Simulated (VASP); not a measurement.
# MnPd2 in VASP: single point with PBE

Aim: the single point of MnPd2 with PBE.

Everything below comes from runs of VASP 6.6.1. Logs are shortened: lines on timing, memory, paths and dates and some standing lists are left out, and cuts for length are marked.

**1. The cell of the first run**

The cell holds a slab with vacuum, 6 atoms: a = 2.780 Å, b = 5.561 Å, c = 18.364 Å, α = 90.00°, β = 90.00°, γ = 120.00°.

**2. Single point, PBE, collinear spin, antiferromagnetic start**

Input file INCAR:

```
SYSTEM = MnPd2
PREC     = Accurate       ! precision mode
ENCUT    = 520            ! plane-wave cutoff, eV
EDIFF    = 1E-6           ! SCF threshold, eV
ISMEAR   = -1             ! smearing method
SIGMA    = 0.1            ! smearing width, eV
LREAL    = .FALSE.        ! projectors in reciprocal space
LASPH    = .TRUE.         ! aspherical terms in the spheres
NELM     = 150            ! most SCF steps
ALGO     = Normal         ! electronic algorithm
ISIF     = 2              ! what is computed and relaxed
LWAVE    = .FALSE.        ! write WAVECAR
LCHARG   = .FALSE.        ! write CHGCAR
ISPIN    = 2              ! spin polarisation
MAGMOM   = 0 0 0 0 3.7 -3.7 ! initial moments
LORBIT   = 11             ! projections on sites
LMAXMIX  = 4              ! l up to which the mixer works
GGA      = PE             ! functional
NBANDS   = 46             ! bands
KPAR     = 4
```

Input file KPOINTS:

```
regular mesh
0
G
  14 7 1
  0 0 0
```

Input file POSCAR:

```
MnPd2
1.0
    2.7802945800     -0.0000002900      0.0000000000
   -2.7802940800      4.8156117600      0.0000000000
    0.0000000000      0.0000000000     18.3636200000
Pd Mn
4 2
Direct
    0.0000000000      0.0000000000      0.3765132400
    0.0000000000      0.5000000000      0.3765132400
    0.6666666700      0.1666666650      0.5052671900
    0.6666666700      0.6666666650      0.5052671900
    0.3333333300      0.3333333350      0.6218035700
    0.3333333300      0.8333333350      0.6218035700
```

Potentials or basis: VASP PAW PBE potentials, release 64 (Pd, Mn_pv).

Run with:

```
$ cat potpaw_PBE.64/Pd/POTCAR potpaw_PBE.64/Mn_pv/POTCAR > POTCAR
$ mpirun -np 4 vasp_std > vasp.out
```

OUTCAR:

```text
SYSTEM = MnPd2
   PREC = Accurate
   ENCUT = 520
   EDIFF = 1E-6
   ISMEAR = -1
   LREAL = .FALSE.
   LASPH = .TRUE.
   NELM = 150
   ISIF = 2
   ISPIN = 2
   LORBIT = 11
   GGA = PE

 ion  position               nearest neighbor table
   1  0.000  0.000  0.377-   2 2.78   2 2.78   2 2.78   2 2.78   3 2.86   4 2.86   3 2.86
   2  0.000  0.500  0.377-   1 2.78   1 2.78   1 2.78   1 2.78   4 2.86   3 2.86   4 2.86
   3  0.667  0.167  0.505-   6 2.68   5 2.68   5 2.68   4 2.78   4 2.78   4 2.78   4 2.78   1 2.86
                             2 2.86   1 2.86
   4  0.667  0.667  0.505-   5 2.68   6 2.68   6 2.68   3 2.78   3 2.78   3 2.78   3 2.78   2 2.86
                             1 2.86   2 2.86
   5  0.333  0.333  0.622-   4 2.68   3 2.68   3 2.68   6 2.78   6 2.78   6 2.78   6 2.78
   6  0.333  0.833  0.622-   3 2.68   4 2.68   4 2.68   5 2.78   5 2.78   5 2.78   5 2.78

  LATTYP: Found a simple orthorhombic cell.
 ALAT       =     2.7802945800
 B/A-ratio  =     1.7320508066
 C/A-ratio  =     6.6049188212

  Lattice vectors:

 A1 = (   2.7802945800,  -0.0000002900,   0.0000000000)
 A2 = (   0.0000005000,   4.8156114700,   0.0000000000)
 A3 = (   0.0000000000,   0.0000000000,  18.3636200000)

Analysis of symmetry for initial positions (statically):
=====================================================================
 Subroutine PRICEL returns following result:

  LATTYP: Found a hexagonal cell.
 ALAT       =     2.7802945800
 C/A-ratio  =     6.6049188212
[... 12 lines left out ...]
 Subroutine GETGRP returns: Found  2 space group operations
 (whereof  2 operations were pure point group operations)
 out of a pool of  8 trial point group operations.

The static configuration has the point symmetry C_1h.

Analysis of symmetry for dynamics (positions and initial velocities):
=====================================================================
 Subroutine PRICEL returns following result:

  LATTYP: Found a hexagonal cell.
 ALAT       =     2.7802945800
 C/A-ratio  =     6.6049188212
[... 12 lines left out ...]
 Subroutine GETGRP returns: Found  2 space group operations
 (whereof  2 operations were pure point group operations)
 out of a pool of  8 trial point group operations.

The dynamic configuration has the point symmetry C_1h.

Analysis of structural, dynamic, and magnetic symmetry:
=====================================================================
 Subroutine PRICEL returns following result:

  LATTYP: Found a hexagonal cell.
 ALAT       =     2.7802945800
 C/A-ratio  =     6.6049188212
[... 12 lines left out ...]
 Subroutine GETGRP returns: Found  2 space group operations
 (whereof  2 operations were pure point group operations)
 out of a pool of  8 trial point group operations.

The overall configuration has the point symmetry C_1h.

 Subroutine INISYM returns: Found  2 space group operations
 (whereof  2 operations are pure point group operations),
 and found     2 'primitive' translations

----------------------------------------------------------------------------------------

                                     Primitive cell

  volume of cell :     122.9336

  direct lattice vectors                    reciprocal lattice vectors
     2.780294580 -0.000000290  0.000000000     0.359674139  0.207657911  0.000000000
    -1.390147040  2.407805880  0.000000000     0.000000043  0.415315898  0.000000000
     0.000000000  0.000000000 18.363620000     0.000000000  0.000000000  0.054455494

  length of vectors
     2.780294580  2.780294579 18.363620000     0.415315897  0.415315898  0.054455494

  position of ions in fractional coordinates (direct lattice)
     0.000000000  0.000000000  0.376513240
     0.666666670  0.333333330  0.505267190
     0.333333330  0.666666670  0.621803570

  ion indices of the primitive-cell ions
   primitive index   ion index
                 1           1
                 2           3
                 3           6

----------------------------------------------------------------------------------------

 KPOINTS: regular mesh

Automatic generation of k-mesh.
 Grid dimensions read from file:
 generate k-points for:   14    7    1

 Generating k-lattice:

  Cartesian coordinates                     Fractional coordinates (reciprocal lattice)
     0.025691010  0.014832708  0.000000000     0.071428571 -0.000000000  0.000000000
     0.000000003  0.029665421  0.000000000     0.000000000  0.142857143  0.000000000
     0.000000000  0.000000000  0.054455494     0.000000000  0.000000000  1.000000000

  Length of vectors
     0.029665421  0.029665421  0.054455494

  Shift w.r.t. Gamma in fractional coordinates (k-lattice)
     0.000000000  0.000000000  0.000000000

 Subroutine IBZKPT returns following result:
 ===========================================

 Found     32 irreducible k-points:

 Following reciprocal coordinates:
            Coordinates               Weight
  0.000000  0.000000  0.000000      1.000000
  0.071429 -0.000000  0.000000      4.000000
  0.142857  0.000000  0.000000      4.000000
  0.214286  0.000000  0.000000      4.000000
  0.285714  0.000000  0.000000      4.000000
  0.357143 -0.000000  0.000000      4.000000
[... 16 lines left out ...]
  0.142857  0.285714  0.000000      4.000000
  0.214286  0.285714  0.000000      2.000000
 [... further k-points ...]
   k-points           NKPTS =     32   k-points in BZ     NKDIM =     32   number of bands    NBANDS=     46
   number of dos      NEDOS =    301   number of ions     NIONS =      6
   total plane-waves  NPLWV = 141120
   dimension x,y,z NGX =    24 NGY =   42 NGZ =  140
   dimension x,y,z NGXF=    48 NGYF=   84 NGZF=  280
   ions per type =               4   2
   NGX,Y,Z   is equivalent  to a cutoff of  14.35, 12.56, 12.67 a.u.
   NGXF,Y,Z  is equivalent  to a cutoff of  28.70, 25.11, 25.35 a.u.
 SYSTEM =  MnPd2
   PREC   = accura    normal or accurate (medium, high low for compatibility)
   ISTART =      0    job   : 0-new  1-cont  2-samecut
   ICHARG =      2    charge: 1-file 2-atom 10-const
   ISPIN  =      2    spin polarized calculation?
   LNONCOLLINEAR =      F non collinear calculations
   LSORBIT =      F    spin-orbit coupling
   LASPH  =      T    aspherical Exc in radial PAW
   ENCUT  =  520.0 eV  38.22 Ry    6.18 a.u.   5.17 10.34 34.14*2*pi/ulx,y,z
   NELM   =    150;   NELMIN=  2; NELMDL= -5     # of ELM steps
   EDIFF  = 0.1E-05   stopping-criterion for ELM
   LREAL  =      F    real-space projection
[... 7 lines left out ...]
   TEBEG  =    0.0;   TEEND  =   0.0 temperature during run
   PSTRESS=    0.0 pullay stress
   NELECT =      66.0000    total number of electrons
   NUPDOWN=      -1.0000    fix difference up-down
   EMIN   =  10.00;   EMAX   =-10.00  energy-range for DOS
   EFERMI =   0.00;   METHOD = LEGACY
   ISMEAR =    -1;   SIGMA  =   0.10  broadening in eV -4-tet -1-fermi 0-gaus
   EFERMI_NEDOS =   21; number of points for ismear=-14 and -15
   IALGO  =     38    algorithm
   IMIX   =      4    mixing-type and parameters
     AMIX     =   0.40;   BMIX     =  1.00
     AMIX_MAG =   1.60;   BMIX_MAG =  1.00
  volume/ion in A,a.u.               =      40.98       276.53
  Fermi-wavevector in a.u.,A,eV,Ry     =   1.056062  1.995667 15.174119  1.115266
  Thomas-Fermi vector in A             =   2.191283
   LORBIT       =     11    0 simple, 1 ext, 2 COOP (PROOUT), +10 PAW based schemes
   GGA     = PE    functional components
   LHFCALC =     F    Hartree Fock is set to
   AEXX    =    0.0000 exact exchange contribution
   IVDW    =     0    specifies the selected vdW correction
   LEPSILON=     F    determine dielectric tensor
   LRPA    =     F    only Hartree local field effects (RPA)
 spin polarized calculation
  energy-cutoff  :      520.00
  volume of cell :      245.87
 maximum number of plane-waves:      6660
 NGX is ok and might be reduce to    24
   NGX = 11   NGY = 21   NGZ = 69

 number of electron      65.9999993 magnetization       0.0000000

 number of electron      65.9999993 magnetization      -0.0000000

 Free energy of the ion-electron system (eV)
  ---------------------------------------------------
  ext. energy  EPLUGINS =         0.00000000
  ---------------------------------------------------
  free energy    TOTEN  =       -36.70330123 eV

  energy without entropy =      -36.47705475  energy(sigma->0) =      -36.59017799

 E-fermi :   0.2004     XC(G=0):  -5.6467

 val. band max:        0.1917957522   @ k =   0.1429   0.0000   0.0000
 cond. band min:       0.2022168759   @ k =   0.0714  -0.0000   0.0000
 fundamental gap:      0.0104211238
 Fermi energy:         0.2004220577

 spin component 1

 k-point     1 :       0.0000    0.0000    0.0000
  band No.  band energies     occupation
      1     -49.9622      1.00000
      2     -49.9176      1.00000
      3     -49.8042      1.00000
      4     -46.0469      1.00000
      5     -45.8933      1.00000
      6     -45.8845      1.00000
[... 1141 lines left out ...]
     44       5.6010      0.00000
     45       6.9599      0.00000

 [... further k-points ...]

 spin component 2

 k-point     1 :       0.0000    0.0000    0.0000
  band No.  band energies     occupation
      1     -49.9622      1.00000
      2     -49.9176      1.00000
      3     -49.8042      1.00000
      4     -46.0469      1.00000
      5     -45.8933      1.00000
      6     -45.8845      1.00000
[... 1141 lines left out ...]
     44       5.6010      0.00000
     45       6.9599      0.00000

 [... further k-points ...]

 [bands above 45 left out]

------------------------ aborting loop because EDIFF is reached ----------------------------------------

  FORCE on cell =-STRESS in cart. coord.  units (eV):
  Direction    XX          YY          ZZ          XY          YZ          ZX
  --------------------------------------------------------------------------------------
  -------------------------------------------------------------------------------------
  Total       -2.3002635     -3.7120420     -2.4751317     -0.0000001     -0.0384750     -0.0000000
  in kB      -14.9895164    -24.1892784    -16.1290337     -0.0000009     -0.2507200     -0.0000000
  external PRESSURE =     -18.4359428 kB  Pullay stress =       0.0000000 kB

 VOLUME and BASIS-vectors are now :
 -----------------------------------------------------------------------------
  energy-cutoff  :      520.00
  volume of cell :      245.87
      direct lattice vectors                 reciprocal lattice vectors
     2.780294580 -0.000000290  0.000000000     0.359674139  0.207657911  0.000000000
    -2.780294080  4.815611760  0.000000000     0.000000022  0.207657949  0.000000000
     0.000000000  0.000000000 18.363620000     0.000000000  0.000000000  0.054455494

 POSITION                                       TOTAL-FORCE (eV/Angst)
 -----------------------------------------------------------------------------------
      0.00000      0.00000      6.91415         0.000000      0.000322      0.146655
     -1.39015      2.40781      6.91415         0.000000      0.000322      0.146655
      1.39015      0.80260      9.27853         0.000000      0.008310      0.259844
      0.00000      3.21041      9.27853         0.000000      0.008310      0.259844
      0.00000      1.60520     11.41856        -0.000000     -0.008632     -0.406500
     -1.39015      4.01301     11.41856        -0.000000     -0.008632     -0.406500
 -----------------------------------------------------------------------------------
    total drift:                                0.000012      0.000003      0.000517

  FREE ENERGIE OF THE ION-ELECTRON SYSTEM (eV)
  ---------------------------------------------------
  free  energy   TOTEN  =       -36.7033012276 eV

  energy  without entropy=      -36.4770547529  energy(sigma->0) =      -36.59017799

 total charge

# of ion       s       p       d       tot
------------------------------------------
    1        0.449   0.306   8.495   9.250
    2        0.449   0.306   8.495   9.250
    3        0.488   0.463   8.478   9.429
    4        0.488   0.463   8.478   9.429
    5        0.338   6.199   4.912  11.449
    6        0.338   6.199   4.912  11.449
--------------------------------------------------
tot          2.550  13.936  43.769  60.255

 magnetization (x)

# of ion       s       p       d       tot
------------------------------------------
    1       -0.007   0.001  -0.062  -0.067
    2        0.007  -0.001   0.062   0.067
    3       -0.004  -0.001   0.046   0.041
    4        0.004   0.001  -0.046  -0.041
    5        0.050   0.047   3.664   3.761
    6       -0.050  -0.047  -3.664  -3.761
--------------------------------------------------
tot          0.000   0.000   0.000   0.000
```

Run time: 6.6 min. Hardware: 4 MPI ranks of Intel Xeon Platinum 8375C at 2.90GHz (Ice Lake), shared host; peak memory 0.83 GiB.

What came out:

```
Free energy                                           : -36.7033 eV
Largest force                                         : 0.407 eV/Å
Band gap on the k mesh                                : zero (filled and empty bands overlap)
Net moment                                            : 0.00 μB per cell
Site moments                                          : Pd -0.07, +0.07, +0.04, -0.04; Mn +3.76, -3.76 μB
Valence electrons inside the program's atomic spheres : Pd 9.25, 9.43 (each value once); Mn 11.45
```

Forces on the atoms (eV/Å):
```
Pd   0.000  0.000  0.147
Pd   0.000  0.000  0.147
Pd   0.000  0.008  0.260
Pd   0.000  0.008  0.260
Mn   0.000 -0.009 -0.406
Mn   0.000 -0.009 -0.406
```

Caveat: there is no dipole correction, which matters where the two faces differ; the antiferromagnetic order is the one typed at the start, and another may lie lower.
